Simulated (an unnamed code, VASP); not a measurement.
**Ta2WCSeSF2 (Ta2CF2 MXene under 2H-WSSe, AC) in two plane-wave programs**

Aim: how closely do two programs agree when they are given the same cell, functional and k mesh? Of the first pair: The structure shown is the start of the unnamed-code relaxation below; VASP solves that cell, so the two are compared at the walk's first step.

Calculated with the unnamed code; plane waves, with VASP 6.6.1 beside it; PBE with D3(BJ).

### Step 1. The structure

The cell holds 8 atoms: 2 F, 2 Ta, 1 C, 1 Se, 1 W and 1 S. Its edges and angles: a = 3.238 Å, b = 3.238 Å, c = 52.991 Å, α = 90.0°, β = 90.0°, γ = 120.0°. Vacuum lies along c.

### Step 2. The unnamed code: relaxation, PBE with D3(BJ)

The unnamed code runs on its default PAW (the set named soft_2) files.

The two programs are compared at the cell with which this relaxation starts, whose forces are those of its first step.

Contents of input.yaml:

```yaml
crystal:
  lattice:
    - [3.23804, 0.0, 0.0]
    - [-1.61902, 2.8042248985, 0.0]
    - [0.0, 0.0, 52.9905628441]
  atoms:
    - { symbol: F, position: [0.3333333333, 0.6666666667, 0.3962969796] }
    - { symbol: Ta, position: [0.6666666667, 0.3333333333, 0.4146011784] }
    - { symbol: C, position: [0.0, 0.0, 0.4386229126] }
    - { symbol: Ta, position: [0.3333333333, 0.6666666667, 0.4626446469] }
    - { symbol: F, position: [0.6666666667, 0.3333333333, 0.4809488457] }
    - { symbol: Se, position: [0.0, 0.0, 0.5356755715] }
    - { symbol: W, position: [0.6666666667, 0.3333333333, 0.5717333114] }
    - { symbol: S, position: [0.0, 0.0, 0.6037030204] }
  periodic: [true, true, false]
kpoints:
  mp_grid: { grid: [12, 12, 1] }
hamiltonian:
  xc: pbe
  dispersion: d3bj
scf:
  occupations: { method: fermi_dirac, width: 0.05 }
  convergence: { dr2_threshold: 1.0e-09 }
relax:
  f_tol: 0.004
  max_steps: 90
  cell: {}
output:
  write_potential: true
  write_density: true
  volumetric_format: npy
```

Command:

```sh
dft run input.yaml --threads 4 --pin off --max-ram 6144MiB --backend cpu --events-out ev --progress --plain --runs-dir out
```

Numbers of over 12 decimals in the logs are rounded to 6 here.

Log:

```text
Warning: relax.cell: scf.convergence.dr2_threshold = 1e-9 eV is looser than the 1.81569049147e-10 eV advised for a relaxation that steers and ends on the stress (1e-10 eV for each atom of the cell: 8, times the square of relax.cell.stress_2d_tol = 0.05 N/m over 21.0 Å (the atoms' height at the walk's start and 5 Å past either face), 2.382e-2 GPa, over a crystal's default 0.05). What an SCF threshold leaves in a stress goes as its square root, and in the free energy as the threshold itself, and one threshold admits the most on a small cell: [figures from the program's tests cut] Set scf.convergence.dr2_threshold to 1.81569049147e-10 eV or tighter. [rest of the remark cut]
Engine: dft, x86_64-unknown-linux-gnu
Pseudopotentials: kind: paw
Pseudopotential: F, paw, valence charge 7, recommended cutoff 420 eV (normal), F.paw
Pseudopotential: Ta, paw, valence charge 13, recommended cutoff 420 eV (normal), Ta.paw
Pseudopotential: C, paw, valence charge 4, recommended cutoff 420 eV (normal), C.paw
Pseudopotential: Se, paw, valence charge 16, recommended cutoff 420 eV (normal), Se.paw
Pseudopotential: W, paw, valence charge 14, recommended cutoff 420 eV (normal), W.paw
Pseudopotential: S, paw, valence charge 6, recommended cutoff 420 eV (normal), S.paw
Functional definition: PBE
  parameter kappa = 0.804
  parameter beta = 0.066725
  exchange = pbe_x(kappa = kappa, mu = beta*pi^2/3)
  correlation = pbe_c(beta = beta)
Crystal: 8 atoms, lattice volume = 481.165 Å³
Basis set: ecut = 420 eV, 9609 PW (Γ), exchange–correlation on 48×48×720 points (8 copies of the dense FFT grid, shifted against one another)
Bands: 48, of which v1, the nominal top of the filled ones, is band 40 counted from 1 (39 counted from 0)
Symmetry: 6 space group operations
Space group: P3m1 (ITA 156), of the structure as read, at distance tolerance 7.8e-5 Å
k-points: 19 of 144 (time reversal used)
Non-local potential: F, projectors of the file, l = 0: 2, l = 1: 2, l = 2: 1
Non-local potential: Ta, projectors of the file, l = 0: 3, l = 1: 2, l = 2: 2, l = 3: 1
Non-local potential: C, projectors of the file, l = 0: 2, l = 1: 2, l = 2: 1
Non-local potential: Se, projectors of the file, l = 0: 2, l = 1: 2, l = 2: 3, l = 3: 1
Non-local potential: W, projectors of the file, l = 0: 3, l = 1: 2, l = 2: 2, l = 3: 1
Non-local potential: S, projectors of the file, l = 0: 2, l = 1: 2, l = 2: 2
PAW form: soft (Blöchl's): semilocal exchange-correlation on the pseudo side does not see the compensation charge
PAW one-centre angular grid: F, 110 points (default); XC on 64 Gauss nodes
PAW one-centre angular grid: Ta, 590 points (default); XC on 64 Gauss nodes
PAW one-centre angular grid: C, 110 points (default); XC on 64 Gauss nodes
PAW one-centre angular grid: Se, 590 points (default); XC on 64 Gauss nodes
PAW one-centre angular grid: W, 590 points (default); XC on 64 Gauss nodes
PAW one-centre angular grid: S, 110 points (default); XC on 64 Gauss nodes
Initial density: superposition of atomic densities (neutral atoms: chi_scale 0, normalization atom), corrected by the library's trained network
Initial wavefunctions: pseudopotential atomic-orbital guess
Functional: x = pbe(κ = 0.804, μ = 0.219515), c = pbe(β = 0.066725)
SCF iter   1: F=—  HF=-38491.663497 eV  |F-HF|=—  |Δ(HF+E_count)|=         —  Δρ=3.38e-3  dr2=2.33e-1  ethr=1.77e-3  ⟨swp⟩=13.5  Hψ=5669  notcnv=0
preconditioner: auto → LDOS  [metal: Δε(μ)=0.025 eV  Ē_g=8.205 eV  σ=0.050 eV  W_gap=0.12  n_scr=34 (ndim 8)  ℏωp=11.0 eV  f_vac=0.732  D(μ)=4.33/eV (n_scr^D=20)  β→1.0]
SCF iter   2: F=—  HF=-38491.656437 eV  |F-HF|=—  |Δ(HF+E_count)|=   7.06e-3  Δρ=2.28e-3  dr2=9.33e-2  ethr=2.91e-4  ⟨swp⟩=4.2  Hψ=2274  notcnv=0  defer=6
SCF iter   3: F=—  HF=-38491.649972 eV  |F-HF|=—  |Δ(HF+E_count)|=   6.46e-3  Δρ=6.25e-4  dr2=9.87e-3  ethr=1.17e-4  ⟨swp⟩=3.6  Hψ=1849  notcnv=0  defer=7
SCF iter   4: F=—  HF=-38491.650109 eV  |F-HF|=—  |Δ(HF+E_count)|=   1.36e-4  Δρ=3.88e-4  dr2=2.81e-3  ethr=1.23e-5  ⟨swp⟩=3.1  Hψ=1741  notcnv=0  defer=6
SCF iter   5: F=—  HF=-38491.649947 eV  |F-HF|=—  |Δ(HF+E_count)|=   1.61e-4  Δρ=1.60e-4  dr2=3.79e-4  ethr=3.51e-6  ⟨swp⟩=3.5  Hψ=1690  notcnv=0  defer=6
SCF iter   6: F=—  HF=-38491.650049 eV  |F-HF|=—  |Δ(HF+E_count)|=   1.02e-4  Δρ=9.36e-5  dr2=3.66e-4  ethr=4.74e-7  ⟨swp⟩=2.8  Hψ=1681  notcnv=0  defer=6
[...]
eigensolver tolerance schedule: the retry pair's looser diagonalisation over-reported the residual by 18115.97 of it (diagonalisation noise at an unbounded share of the residual, at the tolerance the schedule requests for it); recorded, not acted on — ethr = c·dr2/N_el stays at c = 1.0e-1
SCF iter   2: F=—  HF=-38494.735448 eV  |F-HF|=—  |Δ(HF+E_count)|=   5.22e-5  Δρ=3.31e-6  dr2=4.55e-8  ethr=1.22e-11  ⟨swp⟩=7.4  Hψ=4348  notcnv=0
SCF iter   3: F=—  HF=-38494.735448 eV  |F-HF|=—  |Δ(HF+E_count)|=   2.21e-8  Δρ=1.55e-6  dr2=8.63e-8  ethr=1.22e-11  ⟨swp⟩=4.5  Hψ=2246  notcnv=0
SCF iter   4: F=—  HF=-38494.735448 eV  |F-HF|=—  |Δ(HF+E_count)|=   7.44e-9  Δρ=8.49e-7  dr2=2.35e-9  ethr=1.22e-11  ⟨swp⟩=3.5  Hψ=1481  notcnv=0
SCF iter   5: F=—  HF=-38494.735448 eV  |F-HF|=—  |Δ(HF+E_count)|=  2.91e-10  Δρ=4.62e-7  dr2=3.46e-9  ethr=2.94e-12  ⟨swp⟩=3.2  Hψ=2004  notcnv=0
SCF iter   6: F=-38494.735448 eV  HF=-38494.735448 eV  |F-HF|=3.42e-10  |Δ(HF+E_count)|=  4.66e-10  Δρ=1.72e-7  dr2=2.78e-10  ethr=1.25e-12  ⟨swp⟩=15.8  Hψ=9118  notcnv=0
SCF 13 converged in 6 iterations: F = -38494.735448 eV  dr2 = 2.78e-10
relax step  13: F+E_penalty+E_count = -38494.73544842 eV  Δ(F+E_penalty+E_count) = +7.765e-5 eV  max|allowed force component| = 1.728e-3 eV/Å  Δτ_max = 0.0000 Å  P = +0.003 N/m  Ω = 469.822 Å³  fix = [c, alpha, beta]  reactions: c +0.000 N/m  stress off target by 3.23e-3 N/m on what of the cell is left free  SCF on the basis re-selected at this cell (its energy is not comparable with the rows above)  (6 SCF iters)
basis re-selected at this cell: Δ(F+E_penalty+E_count) = +7.765e-5 eV, ΔP = -0.001 N/m vs the last step (what re-selecting the basis moved, of the pressure what is left beyond the Pulay correction that the steps carried, after the strain that the cell walked since its last selection, with what the two solves' SCF thresholds leave and, on support functions, any second-order correction that the steps lacked; it is no m [...]
WARN: The output density's exchange-correlation potential varies sharply where the density is thin. Do not read a vacuum level from v_tot or v_xc, or from such a field of the output density. On a cell that repeats whose density bears no net charge and no dipole along the vacuum's axis use v_es (v_loc + v_h of the components); under efield.dipole_correction with no amplitude use v_es + v_field, which holds any externa [...]
SCF converged after 6 iterations
Free energy (F): -38494.735448 eV
Harris-Foulkes:  -38494.735448 eV  (|F-HF|=3.42e-10)
Internal energy: -38494.725952 eV  (E = F + TS)
E sigma→0 (E₀):  -38494.730700 eV
Entropy (-TS):   -0.009497 eV (-1.187 meV/atom)
Fermi energy:    -4.158258 eV
--- Per-component energies (eV) ---
  E_band       = -2298.904578
  E_kinetic    = 1918.312320
  E_local      = -603647.567671  (includes V_loc(G=0)·N_el)
  E_nonlocal   = -362.620170
  E_hartree    = 300585.318335
  E_xc         = -1115.982848
  E_vxc        = -1100.853455  (∫ρ·V_xc dr)
  E_paw        = -28368.223951  (= ΣΔE_a)
  E_vpaw       = -276.819022  (= ΣTr[D̂ρ^β])
  E_aug_tail   = 0.003821  (compensation charges beyond the density's cutoff)
  E_ewald      = 292498.374406
  E_disp       = -2.340194  (pairwise vdW)
  E_smearing   = -0.009497  (= −TS)
  E_closure    = -0.000000  (closes the sum)
  Σ components = -38494.735448   (vs F -38494.735448, Δ=0.00e0)
--- Forces (eV/Å), atoms counted from 1 ---
  atom   1  F      0.00000000    -0.00000000    -0.00021714
  atom   2  Ta    -0.00000000     0.00000000     0.00027983
  atom   3  C      0.00000000    -0.00000000    -0.00015590
  atom   4  Ta    -0.00000000    -0.00000000    -0.00020397
  atom   5  F     -0.00000000     0.00000000     0.00014616
  atom   6  Se     0.00000000     0.00000000    -0.00100434
  atom   7  W      0.00000000    -0.00000000     0.00172834
  atom   8  S      0.00000000    -0.00000000    -0.00056801
  max |Σ_I F_I| component: 4.97e-6 eV/Å
--- 2D stress c σ (N/m, compression-positive) ---
        0.003234       0.000000       0.000000
        0.000000       0.003234      -0.000000
        0.000000      -0.000000       0.000000
  P = ½ c Tr σ = 0.0032 N/m
--- Band table (eV; the first three rows and the last of 19) ---
  k-point 0: bands = [... 36 lower, -6.5339, -5.9630, -5.9630, -5.5970, -4.7136, -3.5712, -2.8391, -2.8391, ... 4 higher]
  k-point 1: bands = [... 36 lower, -6.5817, -6.1938, -5.8027, -5.6225, -4.6822, -3.2616, -3.0657, -2.8383, ... 4 higher]
  k-point 2: bands = [... 36 lower, -6.7967, -6.6911, -5.8218, -5.3492, -4.6156, -3.4506, -3.1851, -2.8198, ... 4 higher]
  k-point 18: bands = [... 36 lower, -7.8055, -5.3746, -5.3667, -4.8833, -4.8687, -3.4642, -2.4088, -2.1244, ... 4 higher]
  the weakly bound empty levels are not read free of the cell's end (no_gap_told)
--- Relaxed structure (11 steps of the walk, 11 accepted, 2 SCFs on fresh bases) ---
  F+E_penalty+E_count = -38494.73544842 eV   max|allowed force component| = 1.728e-3 eV/Å   (the final SCF, on the basis selected at the relaxed cell)
  cell:  # Å, volume = 469.8220 Å³
    - [3.199647, 0, 0]
    - [-1.599824, 2.770976, 0]
    - [0, 0, 52.9905628441]
  atoms:
    - { symbol: F, position: [0.333333, 0.666667, 0.392262] }
    - { symbol: Ta, position: [0.666667, 0.333333, 0.418688] }
    - { symbol: C, position: [-2.2359906305300653e-17, -1.8120719312021002e-17, 0.439171] }
    - { symbol: Ta, position: [0.333333, 0.666667, 0.459694] }
    - { symbol: F, position: [0.666667, 0.333333, 0.485847] }
    - { symbol: Se, position: [-2.1706561973785734e-17, -1.6814030648991168e-17, 0.538092] }
    - { symbol: W, position: [0.666667, 0.333333, 0.570606] }
    - { symbol: S, position: [-2.3892469391980038e-17, -2.1185845485379775e-17, 0.599868] }
```

It took 2.2 min on 4 threads of AMD EPYC 9R14 (Zen 4), shared host; peak memory 1.2 GiB.

In the SCF lines HF is the Harris–Foulkes energy and dr2 the Hartree energy of the density residual, in eV; the loop may stop once dr2 is under the threshold and the program's other checks hold. Hψ counts applications of the Hamiltonian.

[end of part 1 of 2]

[Lines on the potential files, build, host, timing and source positions are cut from VASP's logs without a mark.]

[Logs are printed without paths, hosts, clocks, repeated set-up lines and the standing remarks that a program may print on its own settings, such as how far it seeks lower states.]

[Hosts, paths, dates, database ids (printed as entryN), source tags and the programs' standing remarks are cut or masked in the printed files.]

[VASP runs that did not converge can be left out without a line of their own.]
